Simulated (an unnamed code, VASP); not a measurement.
**CdIBr (1T-CdBrI monolayer): VASP beside the unnamed code**

Wanted: the spread between two codes on one cell, functional and k mesh. The structure shown is the end of the unnamed-code relaxation below.

Calculated with the unnamed code; plane waves, with VASP 6.6.1 beside it; LDA.

## (1) Starting point

The cell holds 3 atoms: 1 I, 1 Cd and 1 Br. Its edges and angles: a = 4.040 Å, b = 4.040 Å, c = 35.560 Å, α = 90.0°, β = 90.0°, γ = 120.0°. Vacuum lies along c.

Coordinates:

```cif
data_structure
_symmetry_space_group_name_H-M 'P 1'
_symmetry_Int_Tables_number 1
_cell_length_a 4.0402
_cell_length_b 4.0402
_cell_length_c 35.5598
_cell_angle_alpha 90.000
_cell_angle_beta 90.000
_cell_angle_gamma 120.000
_cell_volume 502.69
loop_
_atom_site_label
_atom_site_type_symbol
_atom_site_fract_x
_atom_site_fract_y
_atom_site_fract_z
_atom_site_occupancy
I1 I 0.66667 0.33333 0.45558 1
Cd2 Cd 0.00000 0.00000 0.50446 1
Br3 Br 0.33333 0.66667 0.54630 1
```

## (2) the unnamed code: relaxation, LDA

The unnamed code runs on its default PAW (the set named soft_2) files.

This run makes the geometry at which the two programs are then compared.

input.yaml

```yaml
crystal:
  lattice:
    - [4.2, 0.0, 0.0]
    - [-2.1, 3.6373066959, 0.0]
    - [0.0, 0.0, 35.5597564834]
  atoms:
    - { symbol: I, position: [0.6666666667, 0.3333333333, 0.4682259286] }
    - { symbol: Cd, position: [0.0, 0.0, 0.5063438639] }
    - { symbol: Br, position: [0.3333333333, 0.6666666667, 0.5317740714] }
  periodic: [true, true, false]
kpoints:
  mp_grid: { grid: [12, 12, 1] }
hamiltonian:
  xc: lda
scf:
  occupations: { method: fermi_dirac, width: 0.05 }
  convergence: { dr2_threshold: 1.0e-09 }
relax:
  f_tol: 0.004
  max_steps: 90
  cell: {}
output:
  write_potential: true
  write_density: true
  volumetric_format: npy
```

Command:

```bash
> dft run input.yaml --threads 4 --pin off --max-ram 6144MiB --backend cpu --events-out ev --progress --plain --runs-dir out
```

Numbers of over 12 decimals in the logs are rounded to 6 here.

Output:

```text
Warning: relax.cell: scf.convergence.dr2_threshold = 1e-9 eV is looser than the 1.99598635062e-10 eV advised for a relaxation that steers and ends on the stress (1e-10 eV for each atom of the cell: 3, times the square of relax.cell.stress_2d_tol = 0.05 N/m over 12.3 Å (the atoms' height at the walk's start and 5 Å past either face), 4.078e-2 GPa, over a crystal's default 0.05). What an SCF threshold leaves in a stress goes as its square root, and in the free energy as the threshold itself, and one threshold admits the most on a small cell: [figures from the program's tests cut] Set scf.convergence.dr2_threshold to 1.99598635062e-10 eV or tighter. [rest of the remark cut]
Engine: dft, x86_64-unknown-linux-gnu
Pseudopotentials: kind: paw
Pseudopotential: I, paw, valence charge 17, recommended cutoff 420 eV (normal), I.paw
Pseudopotential: Cd, paw, valence charge 20, recommended cutoff 420 eV (normal), Cd.paw
Pseudopotential: Br, paw, valence charge 7, recommended cutoff 420 eV (normal), Br.paw
Functional definition: SPW92
  exchange = slater_x
  correlation = pw_c
Crystal: 3 atoms, lattice volume = 543.235 Å³
Basis set: ecut = 420 eV, 10433 PW (Γ)
Bands: 27, of which v1, the nominal top of the filled ones, is band 22 counted from 1 (21 counted from 0)
Symmetry: 6 space group operations
Space group: P3m1 (ITA 156), of the structure as read, at distance tolerance 8.2e-5 Å
k-points: 19 of 144 (time reversal used)
Non-local potential: I, projectors of the file, l = 0: 2, l = 1: 2, l = 2: 2, l = 3: 2
Non-local potential: Cd, projectors of the file, l = 0: 3, l = 1: 2, l = 2: 2, l = 3: 1
Non-local potential: Br, projectors of the file, l = 0: 2, l = 1: 2, l = 2: 2
PAW form: soft (Blöchl's): semilocal exchange-correlation on the pseudo side does not see the compensation charge
PAW frozen core: I, regenerated for the run's functional, and the local potential with it (the file was generated under x = pbe(κ = 0.804, μ = 0.219515), c = pbe(β = 0.066725))
PAW frozen core: Cd, regenerated for the run's functional, and the local potential with it (the file was generated under x = pbe(κ = 0.804, μ = 0.219515), c = pbe(β = 0.066725))
PAW frozen core: Br, regenerated for the run's functional, and the local potential with it (the file was generated under x = pbe(κ = 0.804, μ = 0.219515), c = pbe(β = 0.066725))
PAW one-centre angular grid: I, 590 points (default); XC on 64 Gauss nodes
PAW one-centre angular grid: Cd, 590 points (default); XC on 64 Gauss nodes
PAW one-centre angular grid: Br, 110 points (default); XC on 64 Gauss nodes
Initial density: superposition of atomic densities (neutral atoms: chi_scale 0, normalization atom), corrected by the library's trained network
Initial wavefunctions: pseudopotential atomic-orbital guess
Functional: x = slater, c = lda
SCF iter   1: F=—  HF=-18168.425501 eV  |F-HF|=—  |Δ(HF+E_count)|=         —  Δρ=2.74e-3  dr2=4.20e-2  ethr=1.77e-3  ⟨swp⟩=20.3  Hψ=4757  notcnv=0
preconditioner: auto → Resta (q_TF=auto, 1.795 Å⁻¹)  ε∞=1.5  [insulator: Δε(μ)=2.442 eV  Ē_g=12.062 eV  σ=0.050 eV  W_gap=1.00  n_scr=50 (ndim 8)  ℏωp=8.1 eV  f_vac=0.825  D(μ)=0.00/eV (n_scr^D=0)  ε∞_Penn≈1.5  vacuum switching on, ρ_ref=1.1e-2 e/Å³]
SCF iter   2: F=—  HF=-18168.419073 eV  |F-HF|=—  |Δ(HF+E_count)|=   6.43e-3  Δρ=1.12e-3  dr2=1.43e-2  ethr=9.55e-5  ⟨swp⟩=4.2  Hψ=1533  notcnv=0  defer=18
SCF iter   3: F=—  HF=-18168.417308 eV  |F-HF|=—  |Δ(HF+E_count)|=   1.76e-3  Δρ=6.32e-4  dr2=3.89e-3  ethr=3.25e-5  ⟨swp⟩=3.9  Hψ=1027  notcnv=0  defer=18
SCF iter   4: F=—  HF=-18168.416841 eV  |F-HF|=—  |Δ(HF+E_count)|=   4.66e-4  Δρ=3.44e-4  dr2=5.09e-4  ethr=8.85e-6  ⟨swp⟩=2.6  Hψ=748  notcnv=0  defer=18
SCF iter   5: F=—  HF=-18168.416842 eV  |F-HF|=—  |Δ(HF+E_count)|=   6.14e-7  Δρ=8.92e-5  dr2=3.24e-5  ethr=1.16e-6  ⟨swp⟩=3.4  Hψ=1028  notcnv=0  defer=18
SCF iter   6: F=—  HF=-18168.416824 eV  |F-HF|=—  |Δ(HF+E_count)|=   1.78e-5  Δρ=1.59e-5  dr2=9.86e-7  ethr=7.37e-8  ⟨swp⟩=2.6  Hψ=1005  notcnv=0  defer=18
SCF iter   7: F=—  HF=-18168.416706 eV  |F-HF|=—  |Δ(HF+E_count)|=   1.18e-4  Δρ=3.67e-6  dr2=1.07e-7  ethr=2.24e-9  ⟨swp⟩=3.8  Hψ=1219  notcnv=0  defer=18
SCF iter   8: F=—  HF=-18168.416706 eV  |F-HF|=—  |Δ(HF+E_count)|=   1.41e-8  Δρ=1.00e-6  dr2=4.64e-9  ethr=2.44e-10  ⟨swp⟩=3.4  Hψ=1001  notcnv=0  defer=18
[...]
preconditioner: auto → Resta (q_TF=auto, 1.818 Å⁻¹)  ε∞=1.5  [insulator: Δε(μ)=2.506 eV  Ē_g=11.641 eV  σ=0.050 eV  W_gap=1.00  n_scr=38 (ndim 8)  ℏωp=8.4 eV  f_vac=0.800  D(μ)=0.00/eV (n_scr^D=0)  ε∞_Penn≈1.5  vacuum switching on, ρ_ref=9.8e-3 e/Å³]
SCF iter   2: F=—  HF=-18169.491733 eV  |F-HF|=—  |Δ(HF+E_count)|=   8.41e-7  Δρ=2.55e-5  dr2=7.26e-6  ethr=4.54e-8  ⟨swp⟩=2.5  Hψ=694  notcnv=0
SCF iter   3: F=—  HF=-18169.491729 eV  |F-HF|=—  |Δ(HF+E_count)|=   3.53e-6  Δρ=1.42e-5  dr2=2.04e-6  ethr=1.65e-8  ⟨swp⟩=2.5  Hψ=705  notcnv=0
SCF iter   4: F=—  HF=-18169.491607 eV  |F-HF|=—  |Δ(HF+E_count)|=   1.22e-4  Δρ=7.47e-6  dr2=3.20e-7  ethr=4.63e-9  ⟨swp⟩=2.4  Hψ=733  notcnv=0
SCF iter   5: F=—  HF=-18169.491607 eV  |F-HF|=—  |Δ(HF+E_count)|=   7.33e-8  Δρ=2.54e-6  dr2=2.20e-8  ethr=7.28e-10  ⟨swp⟩=2.8  Hψ=762  notcnv=0
SCF iter   6: F=—  HF=-18169.491607 eV  |F-HF|=—  |Δ(HF+E_count)|=   3.21e-9  Δρ=5.87e-7  dr2=1.78e-9  ethr=5.00e-11  ⟨swp⟩=2.2  Hψ=777  notcnv=0
SCF iter   7: F=-18169.491607 eV  HF=-18169.491607 eV  |F-HF|=9.46e-11  |Δ(HF+E_count)|=  1.82e-10  Δρ=1.14e-7  dr2=4.84e-11  ethr=2.27e-12  ⟨swp⟩=11.4  Hψ=3672  notcnv=0
SCF 7 converged in 7 iterations: F = -18169.491607 eV  dr2 = 4.84e-11
relax step   7: F+E_penalty+E_count = -18169.49160735 eV  Δ(F+E_penalty+E_count) = -5.869e-5 eV  max|allowed force component| = 3.760e-3 eV/Å  Δτ_max = 0.0040 Å  P = -0.002 N/m  Ω = 502.686 Å³  energy of the carried Pulay correction = +1.443e-3 eV  fix = [c, alpha, beta]  reactions: c -0.000 N/m  (7 SCF iters, accepted)
Initial wavefunctions: pseudopotential atomic-orbital guess (no wavefunctions were taken with the density)
iter 1 solved again at ethr=9.53e-7 eV; its pass at ethr=3.10e-3 eV (dr2=4.19e-4 eV) is discarded
SCF iter   1: F=—  HF=-18169.490123 eV  |F-HF|=—  |Δ(HF+E_count)|=         —  Δρ=4.46e-5  dr2=1.51e-6  ethr=9.53e-7  ⟨swp⟩=5.2  Hψ=6411  notcnv=0
preconditioner: auto → Resta (q_TF=auto, 1.818 Å⁻¹)  ε∞=1.5  [insulator: Δε(μ)=2.505 eV  Ē_g=11.642 eV  σ=0.050 eV  W_gap=1.00  n_scr=38 (ndim 8)  ℏωp=8.4 eV  f_vac=0.801  D(μ)=0.00/eV (n_scr^D=0)  ε∞_Penn≈1.5  vacuum switching on, ρ_ref=9.8e-3 e/Å³]
SCF iter   2: F=—  HF=-18169.490191 eV  |F-HF|=—  |Δ(HF+E_count)|=   6.79e-5  Δρ=2.06e-5  dr2=3.51e-7  ethr=3.43e-9  ⟨swp⟩=3.7  Hψ=1255  notcnv=0
SCF iter   3: F=—  HF=-18169.490191 eV  |F-HF|=—  |Δ(HF+E_count)|=   9.66e-8  Δρ=5.20e-6  dr2=5.95e-8  ethr=7.97e-10  ⟨swp⟩=2.9  Hψ=1001  notcnv=0
SCF iter   4: F=—  HF=-18169.490191 eV  |F-HF|=—  |Δ(HF+E_count)|=   1.17e-8  Δρ=9.72e-7  dr2=6.18e-9  ethr=1.35e-10  ⟨swp⟩=2.3  Hψ=983  notcnv=0
SCF iter   5: F=-18169.490191 eV  HF=-18169.490191 eV  |F-HF|=8.33e-10  |Δ(HF+E_count)|=  8.40e-10  Δρ=3.61e-7  dr2=9.93e-10  ethr=2.27e-12  ⟨swp⟩=21.4  Hψ=4539  notcnv=0
SCF 8 converged in 5 iterations: F = -18169.490191 eV  dr2 = 9.93e-10
relax step   8: F+E_penalty+E_count = -18169.49019120 eV  Δ(F+E_penalty+E_count) = +1.416e-3 eV  max|allowed force component| = 3.648e-3 eV/Å  Δτ_max = 0.0000 Å  P = -0.004 N/m  Ω = 502.686 Å³  fix = [c, alpha, beta]  reactions: c -0.000 N/m  stress off target by 3.61e-3 N/m on what of the cell is left free  SCF on the basis re-selected at this cell (its energy is not comparable with the rows above)  (5 SCF iters)
basis re-selected at this cell: Δ(F+E_penalty+E_count) = +1.416e-3 eV, ΔP = -0.002 N/m vs the last step (what re-selecting the basis moved, of the pressure what is left beyond the Pulay correction that the steps carried, after the strain that the cell walked since its last selection, with what the two solves' SCF thresholds leave and, on support functions, any second-order correction that the steps lacked; it is no m [...]
WARN: The output density's exchange-correlation potential varies sharply where the density is thin. Do not read a vacuum level from v_tot or v_xc, or from such a field of the output density. On a cell that repeats whose density bears no net charge and no dipole along the vacuum's axis use v_es (v_loc + v_h of the components); under efield.dipole_correction with no amplitude use v_es + v_field, which holds any externa [...]
SCF converged after 5 iterations
Free energy (F): -18169.490191 eV
Harris-Foulkes:  -18169.490191 eV  (|F-HF|=8.33e-10)
Internal energy: -18169.490191 eV  (E = F + TS)
E sigma→0 (E₀):  -18169.490191 eV
Fermi energy:    -5.104627 eV
--- Per-component energies (eV) ---
  E_band       = -1449.791771
  E_kinetic    = 829.348510
  E_local      = -97960.052507  (includes V_loc(G=0)·N_el)
  E_nonlocal   = 28.043315
  E_hartree    = 48540.967395
  E_xc         = -563.588131
  E_vxc        = -454.323118  (∫ρ·V_xc dr)
  E_paw        = -10769.076260  (= ΣΔE_a)
  E_vpaw       = -974.742550  (= ΣTr[D̂ρ^β])
  E_aug_tail   = 0.000041  (compensation charges beyond the density's cutoff)
  E_ewald      = 41723.113151
  E_core_change = 1.754295  (= ΣΔE_core)
  E_smearing   = -0.000000  (= −TS)
  E_closure    = 0.000000  (closes the sum)
  Σ components = -18169.490191   (vs F -18169.490191, Δ=0.00e0)
--- Forces (eV/Å), atoms counted from 1 ---
  atom   1  I     -0.00000000    -0.00000000     0.00421624
  atom   2  Cd    -0.00000000    -0.00000000    -0.00226785
  atom   3  Br     0.00000000     0.00000000    -0.00024314
  max |Σ_I F_I| component: 1.71e-3 eV/Å
--- 2D stress c σ (N/m, compression-positive) ---
       -0.003612       0.000000      -0.000000
       -0.000000      -0.003612      -0.000000
       -0.000000      -0.000000      -0.000000
  P = ½ c Tr σ = -0.0036 N/m
--- Band table (eV; the first three rows and the last of 19) ---
  k-point 0: bands = [... 18 lower, -7.6277, -7.6277, -6.3572, -6.3572, -3.8516, -1.9313 (-1.9313°), -0.5079 (-0.5089°), -0.1860, ... 1 higher]
  k-point 1: bands = [... 18 lower, -7.7380, -7.6837, -6.6803, -6.4038, -3.6101, -1.6088 (-1.6088°), -0.5079 (-0.5084°), -0.2621, ... 1 higher]
  k-point 2: bands = [... 18 lower, -7.8378, -7.6576, -7.3452, -6.5172, -3.1680, -1.3009 (-1.3009°), -0.4933 (-0.4934°), -0.1318, ... 1 higher]
  k-point 18: bands = [... 18 lower, -9.2709, -9.0043, -7.5898, -7.2059, -3.1115, -0.4211, 0.1445, 1.2269, ... 1 higher]
  ° read free of the cell's end (the report's vacuum.weakly_bound_levels)
--- Relaxed structure (7 steps of the walk, 7 accepted, 1 SCFs on fresh bases) ---
  F+E_penalty+E_count = -18169.49019120 eV   max|allowed force component| = 3.648e-3 eV/Å   (the final SCF, on the basis selected at the relaxed cell)
  cell:  # Å, volume = 502.6859 Å³
    - [4.040207, -5.9135183488450535e-18, 0]
    - [-2.020104, 3.498922, 0]
    - [0, 0, 35.5597564834]
  atoms:
    - { symbol: I, position: [0.666667, 0.333333, 0.455583] }
    - { symbol: Cd, position: [-1.7711498255868586e-18, 0, 0.504460] }
    - { symbol: Br, position: [0.333333, 0.666667, 0.546301] }
```

It took 37 s on 4 threads of Intel Xeon Platinum 8488C (Sapphire Rapids), shared host; peak memory 0.93 GiB.

The column dr2 measures how far the density is from self-consistency, as an energy; F and HF (Harris–Foulkes) agree once it is small.

[end of part 1 of 2]

[Lines on the potential files, build, host, timing and source positions are cut from VASP's logs without a mark.]

[Logs are printed without paths, hosts, clocks, repeated set-up lines and the standing remarks that a program may print on its own settings, such as how far it seeks lower states.]

[Hosts, paths, dates, database ids (printed as entryN), source tags and the programs' standing remarks are cut or masked in the printed files.]

[VASP runs that did not converge can be left out without a line of their own.]
